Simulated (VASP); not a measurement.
OSZICAR of a VASP run on As:

OSZICAR:
```
       N       E                     dE             d eps       ncg     rms           ort
SDA:   1    -0.170131238122E+01   -0.17013E+01    0.00000E+00     8   0.261E-08   0.000E+00
CGA:   2    -0.170131238175E+01   -0.52543E-09   -0.68998E-09     8   0.215E-09  -0.350E-09
   1 F= -.17015027E+01 E0= -.17015027E+01  d E =-.238725E-18  mag=     3.0000
```

Task: Which electronic solver shows in the log?

Result: It is steepest descent (the opening step of the all-band solvers) and then all-band conjugate gradients (ALGO = All or Conjugate). The INCAR had ALGO = All.

Task: How was spin treated?

Result: Collinear spin (ISPIN = 2): the summary line carries one mag value, 3.00 μB in the cell.

Task: Can the final energy be trusted as converged?

Result: The calculation finished and met its thresholds. It stopped with EDIFF = 1E-6, NELM = 200 (PBE GGA with D3 dispersion (Becke-Johnson damping), plane waves, VASP's PBE PAW potentials (set 64)). It started from the orbitals of an earlier run, so two steps were enough.

The cell is a free atom in a box. The total moment is imposed (NUPDOWN = 3) and is that of the ground state by Hund's rule: three unpaired 4p electrons.
